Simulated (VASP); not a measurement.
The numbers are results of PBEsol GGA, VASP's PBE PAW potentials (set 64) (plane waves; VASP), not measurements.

The input files of a VASP run:

INCAR:
```
ALGO  =  Normal
EDIFF  =  1E-7
ENCUT  =  400
GGA  =  PS
ISIF  =  2
ISMEAR  =  -5
LASPH  =  .True.
LCHARG  =  .True.
LEFG  =  .True.
LMAXMIX  =  4
LORBIT  =  11
LREAL  =  .False.
LWAVE  =  .False.
NEDOS  =  601
NELM  =  100
PREC  =  Accurate
SYSTEM  =  GaSe
```

### POSCAR
```
GaSe
16.1567490
  0.2320646266   0.0000000000   0.0000000000
 -0.1160323133   0.2009738342   0.0000000000
  0.0000000000   0.0000000000   0.9999999814
Ga Se
4 4
Cartesian
 -0.0000001160   0.1339826231   0.1747698707
  0.1160324293   0.0669912111   0.8252301106
  0.1160324293   0.0669912111   0.6747698614
 -0.0000001160   0.1339826231   0.3252301199
 -0.0000001160   0.1339826231   0.6023288318
  0.1160324293   0.0669912111   0.3976711496
  0.1160324293   0.0669912111   0.1023288411
 -0.0000001160   0.1339826231   0.8976711403
```

KPOINTS:
```
Automatic mesh
0
Gamma
8 8 2
0 0 0
```

POTCAR, in this order: Ga_d Se (PBE.64 set). Program: vasp_std.

Output

OUTCAR:
```
 ion  position               nearest neighbor table
   1  0.333  0.667  0.175-   4 2.43   7 2.46   7 2.46   7 2.46
   2  0.667  0.333  0.825-   3 2.43   8 2.46   8 2.46   8 2.46
   3  0.667  0.333  0.675-   2 2.43   5 2.46   5 2.46   5 2.46
   4  0.333  0.667  0.325-   1 2.43   6 2.46   6 2.46   6 2.46
   5  0.333  0.667  0.602-   3 2.46   3 2.46   3 2.46
   6  0.667  0.333  0.398-   4 2.46   4 2.46   4 2.46
   7  0.667  0.333  0.102-   1 2.46   1 2.46   1 2.46
   8  0.333  0.667  0.898-   2 2.46   2 2.46   2 2.46
  LATTYP: Found a hexagonal cell.
 ALAT       =     3.7494099240
 C/A-ratio  =     4.3091443792
 Subroutine PRICEL returns:
 Original cell was already a primitive cell.
 Subroutine GETGRP returns: Found 24 space group operations
The static configuration has the point symmetry D_3d.
 The point group associated with its full space group is D_6h.
The dynamic configuration has the point symmetry D_3d.
 Subroutine INISYM returns: Found 24 space group operations
 Subroutine IBZKPT returns following result:
 Found     20 irreducible k-points:

 Following reciprocal coordinates:
            Coordinates               Weight
  0.000000  0.000000  0.000000      1.000000
...
```

**OSZICAR**
```
       N       E                     dE             d eps       ncg     rms          rms(c)
DAV:   1     0.673118710394E+03    0.67312E+03   -0.30115E+04  1854   0.202E+03
DAV:   2     0.796708417382E+02   -0.59345E+03   -0.57916E+03  1994   0.542E+02
DAV:   3    -0.265435046585E+02   -0.10621E+03   -0.10280E+03  2170   0.168E+02
DAV:   4    -0.335812966294E+02   -0.70378E+01   -0.69846E+01  2153   0.452E+01
DAV:   5    -0.338448328797E+02   -0.26354E+00   -0.26294E+00  2289   0.837E+00    0.765E+00
DAV:   6    -0.333510026632E+02    0.49383E+00   -0.83588E-01  2567   0.147E+01    0.455E+00
DAV:   7    -0.332392130149E+02    0.11179E+00   -0.64801E-01  2175   0.457E+00    0.615E-01
DAV:   8    -0.332412289382E+02   -0.20159E-02   -0.10516E-01  1987   0.329E+00    0.423E-01
DAV:   9    -0.332418348444E+02   -0.60591E-03   -0.10551E-02  2294   0.801E-01    0.123E-01
DAV:  10    -0.332417297858E+02    0.10506E-03   -0.18329E-03  2289   0.238E-01    0.624E-02
DAV:  11    -0.332418605590E+02   -0.13077E-03   -0.51624E-04  2130   0.939E-02    0.211E-02
DAV:  12    -0.332418657525E+02   -0.51935E-05   -0.52622E-05  2115   0.497E-02    0.222E-02
DAV:  13    -0.332418733318E+02   -0.75793E-05   -0.17420E-05  2047   0.268E-02    0.385E-03
DAV:  14    -0.332418728374E+02    0.49436E-06   -0.35082E-06  2256   0.203E-02    0.239E-03
DAV:  15    -0.332418729634E+02   -0.12599E-06   -0.56564E-07  1633   0.438E-03    0.916E-04
DAV:  16    -0.332418730086E+02   -0.45155E-07   -0.98235E-08  1374   0.179E-03
   1 F= -.33241873E+02 E0= -.33241873E+02  d E =0.000000E+00
```

File OUTCAR:
```
------------------------ aborting loop because EDIFF is reached ----------------------------------------
  FORCE on cell =-STRESS in cart. coord.  units (eV):
  Direction    XX          YY          ZZ          XY          YZ          ZX
  --------------------------------------------------------------------------------------
  Total       -0.1617773     -0.1617772      0.0476040     -0.0000000     -0.0000000      0.0000000
  in kB       -1.3177035     -1.3177031      0.3877424     -0.0000000     -0.0000000      0.0000000
  external PRESSURE =      -0.7492214 kB  Pullay stress =       0.0000000 kB
  volume of cell :      196.70
      direct lattice vectors                 reciprocal lattice vectors
     3.749409924  0.000000000  0.000000000     0.266708634  0.153984323  0.000000000
    -1.874704962  3.247083794  0.000000000     0.000000000  0.307968646  0.000000000
     0.000000000  0.000000000 16.156748699     0.000000000  0.000000000  0.061893641
  FREE ENERGIE OF THE ION-ELECTRON SYSTEM (eV)
  ---------------------------------------------------
  free  energy   TOTEN  =       -33.2418730086 eV

  energy  without entropy=      -33.2418730086  energy(sigma->0) =      -33.24187301

 total charge

# of ion       s       p       d       tot
------------------------------------------
    1        0.897   0.753   9.995  11.646
    2        0.897   0.753   9.995  11.646
    3        0.897   0.753   9.995  11.646
    4        0.897   0.753   9.995  11.646
    5        1.471   2.347   0.032   3.849
    6        1.471   2.347   0.032   3.849
    7        1.471   2.347   0.032   3.849
    8        1.471   2.347   0.032   3.849
--------------------------------------------------
tot          9.472  12.402  40.106  61.980

 Electric field gradients after diagonalization (V/A^2)
 (convention: |V_zz| > |V_xx| > |V_yy|)
----------------------------------------------------------------------
 ion       V_xx      V_yy      V_zz     asymmetry (V_yy - V_xx)/ V_zz
----------------------------------------------------------------------
   1      37.150    37.141   -74.292       0.000
   2      37.150    37.141   -74.292       0.000
   3      37.150    37.141   -74.292       0.000
   4      37.150    37.141   -74.292       0.000
   5      46.178    46.177   -92.355       0.000
   6      46.178    46.177   -92.355       0.000
   7      46.178    46.177   -92.355       0.000
   8      46.178    46.177   -92.355       0.000
```
(Selected blocks of OUTCAR.)

OUTCAR:
```
 val. band max:        3.2187459194   @ k =   0.0000   0.0000   0.0000

 cond. band min:       4.1527075720   @ k =   0.0000   0.0000   0.0000


 Fermi energy:         3.2184430570

 k-point     1 :       0.0000    0.0000    0.0000
  band No.  band energies     occupation
      1     -11.8857      2.00000
      2     -11.8851      2.00000
      3     -11.7552      2.00000
      4     -11.7552      2.00000
      5     -11.7551      2.00000
      6     -11.7551      2.00000
      7     -11.6913      2.00000
      8     -11.6913      2.00000
      9     -11.6913      2.00000
     10     -11.6913      2.00000
     11     -11.6900      2.00000
     12     -11.6900      2.00000
     13     -11.6899      2.00000
     14     -11.6899      2.00000
     15     -11.5549      2.00000
     16     -11.5431      2.00000
     17     -11.5318      2.00000
     18     -11.5318      2.00000
     19     -11.5317      2.00000
     20     -11.5317      2.00000
     21     -11.0476      2.00000
     22     -10.8796      2.00000
     23     -10.8076      2.00000
     24     -10.6306      2.00000
     25      -3.8865      2.00000
     26      -3.5255      2.00000
     27      -1.4729      2.00000
     28      -0.4583      2.00000
     29       1.6460      2.00000
     30       1.8387      2.00000
     31       1.8387      2.00000
     32       1.9434      2.00000
     33       1.9434      2.00000
     34       1.9660      2.00000
     35       1.9660      2.00000
     36       2.0764      2.00000
     37       2.0764      2.00000
     38       3.2187      2.00000
     39       4.1527      0.00000
     40       5.0801      0.00000
     41       5.3720      0.00000
     42       5.4787      0.00000
     43       7.1941      0.00000
     44       7.2196      0.00000
     45       7.2706      0.00000

 k-point     2 :       0.1250    0.0000    0.0000
  band No.  band energies     occupation
      1     -11.8893      2.00000
      2     -11.8877      2.00000
      3     -11.8013      2.00000
...
```

Without a dispersion term in the relaxation, distances and binding between the weakly bound layers, chains or molecules are unreliable, and so is what depends on them.

The structure comes from a computed database's GaSe entry (P6_3/mmc), a phase known from measurement. It was relaxed first.
